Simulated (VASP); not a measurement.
# Fe in VASP: single point with LDA

Aim: the single point of Fe with LDA.

Everything below comes from runs of VASP 6.6.1. Logs are shortened: lines on timing, memory, paths and dates and some standing lists are left out, and cuts for length are marked.

## Step 1: Starting point

The cell holds a slab with vacuum, 1 atom: a = 2.671 Å, b = 2.671 Å, c = 14.000 Å, α = 90.00°, β = 90.00°, γ = 90.00°.

The cell was built by a generator and needn't be a form met in nature.

## Step 2: Single point, LDA, collinear spin, typed start

INCAR

```
PREC = Accurate ; ENCUT = 520
EDIFF = 1E-6 ; ISMEAR = -1
SIGMA = 0.05 ; LREAL = False
LASPH = True ; NELM = 150
ALGO = Normal ; ISIF = 2
LWAVE = False ; LCHARG = False
ISPIN = 2 ; MAGMOM = 3.1
LORBIT = 11 ; LMAXMIX = 4
NBANDS = 14
```

KPOINTS

```
regular mesh
0
Gamma
  16 16 1
```

POSCAR

```
Fe
1.0
    2.6710000000      0.0000000000      0.0000000000
    0.0000000000      2.6710000000      0.0000000000
    0.0000000000      0.0000000000     14.0000000000
Fe
1
Direct
    0.0000000000      0.0000000000      0.5000000000
```

Potentials or basis: VASP PAW LDA potentials, release 64 (Fe).

Command:

```sh
$ cat potpaw_LDA.64/Fe/POTCAR > POTCAR
$ mpirun -np 1 vasp_std > vasp.out
```

OUTCAR:

```text
PREC = Accurate
   ENCUT = 520
   EDIFF = 1E-6
   ISMEAR = -1
   LREAL = False
   LASPH = True
   NELM = 150
   ISIF = 2
   ISPIN = 2
   LORBIT = 11

 ion  position               nearest neighbor table
   1  0.000  0.000  0.500-

  LATTYP: Found a simple tetragonal cell.
 ALAT       =     2.6710000000
 C/A-ratio  =     5.2414825908

  Lattice vectors:

 A1 = (   2.6710000000,   0.0000000000,   0.0000000000)
 A2 = (   0.0000000000,   2.6710000000,   0.0000000000)
 A3 = (   0.0000000000,   0.0000000000,  14.0000000000)

Analysis of symmetry for initial positions (statically):
=====================================================================
 Subroutine PRICEL returns:
 Original cell was already a primitive cell.

 Routine SETGRP: Setting up the symmetry group for a
 simple tetragonal supercell.

 Subroutine GETGRP returns: Found 16 space group operations
 (whereof 16 operations were pure point group operations)
 out of a pool of 16 trial point group operations.

The static configuration has the point symmetry D_4h.

Analysis of symmetry for dynamics (positions and initial velocities):
=====================================================================
 Subroutine PRICEL returns:
 Original cell was already a primitive cell.

 Routine SETGRP: Setting up the symmetry group for a
 simple tetragonal supercell.

 Subroutine GETGRP returns: Found 16 space group operations
 (whereof 16 operations were pure point group operations)
 out of a pool of 16 trial point group operations.

The dynamic configuration has the point symmetry D_4h.

Analysis of structural, dynamic, and magnetic symmetry:
=====================================================================
 Subroutine PRICEL returns:
 Original cell was already a primitive cell.

 Routine SETGRP: Setting up the symmetry group for a
 simple tetragonal supercell.

 Subroutine GETGRP returns: Found 16 space group operations
 (whereof 16 operations were pure point group operations)
 out of a pool of 16 trial point group operations.

The overall configuration has the point symmetry D_4h.

 Subroutine INISYM returns: Found 16 space group operations
 (whereof 16 operations are pure point group operations),
 and found     1 'primitive' translations

----------------------------------------------------------------------------------------

                                     Primitive cell

  volume of cell :      99.8794

  direct lattice vectors                    reciprocal lattice vectors
     2.671000000  0.000000000  0.000000000     0.374391614  0.000000000  0.000000000
     0.000000000  2.671000000  0.000000000     0.000000000  0.374391614  0.000000000
     0.000000000  0.000000000 14.000000000     0.000000000  0.000000000  0.071428571

  length of vectors
[... 120 lines left out ...]
 Free energy of the ion-electron system (eV)
  ---------------------------------------------------
  ext. energy  EPLUGINS =         0.00000000
  ---------------------------------------------------
  free energy    TOTEN  =        -6.15157560 eV

  energy without entropy =       -6.12973439  energy(sigma->0) =       -6.14065500

 E-fermi :  -3.1531     XC(G=0):  -3.1151

 val. band max:       -3.1691844420   @ k =   0.3125   0.1875   0.0000
 cond. band min:      -3.1475523774   @ k =   0.3750   0.1875   0.0000
 fundamental gap:      0.0216320646
 Fermi energy:        -3.1531016629

 spin component 1

 k-point     1 :       0.0000    0.0000    0.0000
  band No.  band energies     occupation
      1      -8.0576      1.00000
      2      -6.3003      1.00000
      3      -5.8243      1.00000
      4      -4.8061      1.00000
      5      -4.8061      1.00000
      6      -4.3457      1.00000
      7      -2.6983      0.00011
      8       0.8520      0.00000
      9       1.9933      0.00000
     10       2.3762      0.00000
     11       5.3996      0.00000
     12       5.9766      0.00000
     13      10.6046      0.00000
     14      11.1939      0.00000
[... 379 lines left out ...]
      3      -5.3693      1.00000
      4      -5.1721      1.00000
      5      -4.8782      1.00000
      6      -1.8097      0.00000
      7      -0.2935      0.00000
      8       2.4938      0.00000
      9       4.6310      0.00000
     10       6.2183      0.00000
     11       6.4507      0.00000
     12       7.5458      0.00000
     13       7.7311      0.00000
     14       7.9722      0.00000

 [... further k-points ...]

 spin component 2

 k-point     1 :       0.0000    0.0000    0.0000
  band No.  band energies     occupation
      1      -7.3666      1.00000
      2      -4.1649      1.00000
      3      -3.3405      0.97700
      4      -2.3717      0.00000
      5      -2.1094      0.00000
      6      -2.1094      0.00000
      7      -1.4462      0.00000
      8       0.9639      0.00000
      9       2.0460      0.00000
     10       2.5190      0.00000
     11       5.4805      0.00000
     12       6.1676      0.00000
     13      10.6967      0.00000
     14      11.4025      0.00000
[... 379 lines left out ...]
      3      -3.0940      0.23482
      4      -2.5102      0.00000
      5      -2.2236      0.00000
      6      -0.9908      0.00000
      7       1.1782      0.00000
      8       3.0526      0.00000
      9       4.9860      0.00000
     10       6.2373      0.00000
     11       6.5294      0.00000
     12       7.6285      0.00000
     13       7.7511      0.00000
     14       8.0848      0.00000

 [... further k-points ...]
[... 5 lines left out ...]
  --------------------------------------------------------------------------------------
  -------------------------------------------------------------------------------------
  Total       -3.6494507     -3.6494507      0.0002946      0.0000000      0.0000000      0.0000000
  in kB      -58.5412878    -58.5412878      0.0047259      0.0000000      0.0000000      0.0000000
  external PRESSURE =     -39.0259499 kB  Pullay stress =       0.0000000 kB

 VOLUME and BASIS-vectors are now :
 -----------------------------------------------------------------------------
  energy-cutoff  :      520.00
  volume of cell :       99.88
      direct lattice vectors                 reciprocal lattice vectors
     2.671000000  0.000000000  0.000000000     0.374391614  0.000000000  0.000000000
     0.000000000  2.671000000  0.000000000     0.000000000  0.374391614  0.000000000
     0.000000000  0.000000000 14.000000000     0.000000000  0.000000000  0.071428571

 POSITION                                       TOTAL-FORCE (eV/Angst)
 -----------------------------------------------------------------------------------
      0.00000      0.00000      7.00000         0.000000      0.000000      0.000000
 -----------------------------------------------------------------------------------
    total drift:                                0.000000      0.000000      0.000000

  FREE ENERGIE OF THE ION-ELECTRON SYSTEM (eV)
  ---------------------------------------------------
  free  energy   TOTEN  =        -6.1515756048 eV

  energy  without entropy=       -6.1297343926  energy(sigma->0) =       -6.14065500

 total charge

# of ion       s       p       d       tot
------------------------------------------
    1        0.424   0.161   6.113   6.697

 magnetization (x)

# of ion       s       p       d       tot
------------------------------------------
    1        0.026   0.007   2.990   3.023
```

OSZICAR:

```text
N       E                     dE             d eps       ncg     rms          rms(c)
DAV:   1     0.341546525689E+02    0.34155E+02   -0.25378E+03  2520   0.402E+02
DAV:   2    -0.555727286424E+01   -0.39712E+02   -0.34437E+02  2646   0.935E+01
DAV:   3    -0.664557392112E+01   -0.10883E+01   -0.10814E+01  3212   0.200E+01
[... 16 lines left out ...]
DAV:  20    -0.615156098608E+01   -0.17361E-04   -0.33457E-07  2718   0.207E-03    0.905E-04
DAV:  21    -0.615157080252E+01   -0.98164E-05   -0.30533E-07  2574   0.136E-03    0.354E-04
DAV:  22    -0.615157440962E+01   -0.36071E-05   -0.81649E-08  2640   0.727E-04    0.231E-04
DAV:  23    -0.615157546166E+01   -0.10520E-05   -0.15593E-08  2632   0.359E-04    0.140E-04
DAV:  24    -0.615157560484E+01   -0.14318E-06   -0.11619E-09  2388   0.107E-04
   1 F= -.61515756E+01 E0= -.61406550E+01  d E =-.218412E-01  mag=     3.1257
```

Run time: 68 s. Hardware: 1 thread of Intel Xeon 6975P-C (Granite Rapids), shared host; peak memory 0.23 GiB.

Results:

```yaml
Free_energy: -6.1516 eV
Band_gap_on_the_k_mesh: none (metal or under the smearing width)
Net_moment: 3.13 μB per cell
Site_moments: Fe +3.02 μB
Valence_electrons_inside_the_program's_atomic_spheres: Fe 6.70
```
